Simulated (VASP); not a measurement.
A convergence study with VASP on MnPt3 (space group Pm-3m): one setting is varied, all else stays as given below, so the limit is that of these other settings.

```
CELL_PARAMETERS angstrom
      3.95750     0.00000     0.00000
      0.00000     3.95750     0.00000
      0.00000     0.00000     3.95750
ATOMIC_POSITIONS crystal
  Mn 0.00000 0.00000 0.00000
  Pt 0.00000 0.50000 0.50000
  Pt 0.50000 0.00000 0.50000
  Pt 0.50000 0.50000 0.00000
```

All values below come from PBEsol GGA, VASP's PBE PAW potentials (set 64) (plane waves; VASP 6.6.1). The tightest run used: 550 eV cut-off, 17×17×17 Γ-centred mesh, first-order Methfessel-Paxton smearing of 0.10 eV, potentials Mn_pv Pt.

Other spin orders were not tried in this run.

The reference is 17×17×17 mesh, which took about 20 core-minutes. Costs are core time on shared hosts, one run each; read them as rough ratios.

Of the settings 1×1×1 mesh; 2×2×2 mesh; 3×3×3 mesh; 4×4×4 mesh; 5×5×5 mesh; 6×6×6 mesh; 7×7×7 mesh; 8×8×8 mesh; 9×9×9 mesh; 10×10×10 mesh; 11×11×11 mesh; 12×12×12 mesh; 13×13×13 mesh; 14×14×14 mesh; 15×15×15 mesh; 16×16×16 mesh; 17×17×17 mesh, which is the lowest that keeps the difference from the reference in the stress, largest component (GPa) within 0.5 from there on, and what does it cost?

6×6×6 mesh; its cost over the reference is about 1/7.
```json
[
 {"setting": "1×1×1 mesh", "difference in the stress, largest component (GPa)": "55.63", "cost over the reference": "about 1/20"},
 {"setting": "2×2×2 mesh", "difference in the stress, largest component (GPa)": "1.79", "cost over the reference": "about 1/20"},
 {"setting": "3×3×3 mesh", "difference in the stress, largest component (GPa)": "0.85", "cost over the reference": "about 1/20"},
 {"setting": "4×4×4 mesh", "difference in the stress, largest component (GPa)": "1.15", "cost over the reference": "about 1/10"},
 {"setting": "5×5×5 mesh", "difference in the stress, largest component (GPa)": "0.85", "cost over the reference": "about 1/10"},
 {"setting": "6×6×6 mesh", "difference in the stress, largest component (GPa)": "0.22", "cost over the reference": "about 1/7"},
 {"setting": "7×7×7 mesh", "difference in the stress, largest component (GPa)": "0.04", "cost over the reference": "about 1/6"},
 {"setting": "8×8×8 mesh", "difference in the stress, largest component (GPa)": "0.23", "cost over the reference": "about 1/4"},
 {"setting": "9×9×9 mesh", "difference in the stress, largest component (GPa)": "0.34", "cost over the reference": "about 1/4"},
 {"setting": "10×10×10 mesh", "difference in the stress, largest component (GPa)": "0.23", "cost over the reference": "about 1/3"},
 {"setting": "11×11×11 mesh", "difference in the stress, largest component (GPa)": "0.02", "cost over the reference": "about 1/3"},
 {"setting": "12×12×12 mesh", "difference in the stress, largest component (GPa)": "0.09", "cost over the reference": "within a factor of 2"},
 {"setting": "13×13×13 mesh", "difference in the stress, largest component (GPa)": "0.07", "cost over the reference": "within a factor of 2"},
 {"setting": "14×14×14 mesh", "difference in the stress, largest component (GPa)": "0.19", "cost over the reference": "within a factor of 2"},
 {"setting": "15×15×15 mesh", "difference in the stress, largest component (GPa)": "0.09", "cost over the reference": "within a factor of 2"},
 {"setting": "16×16×16 mesh", "difference in the stress, largest component (GPa)": "0.03", "cost over the reference": "within a factor of 2"},
 {"setting": "17×17×17 mesh", "difference in the stress, largest component (GPa)": "0.00", "cost over the reference": "reference"}
]
```

Left out are rungs that failed or repeat a setting and relaxations that didn't move; long series are thinned to 24 rows.

The structure comes from a computed database's MnPt3 entry (Pm-3m); how it stands against other phases isn't given here. The cell was not relaxed at this level. VASP warned that the highest band is occupied, so more bands are needed.
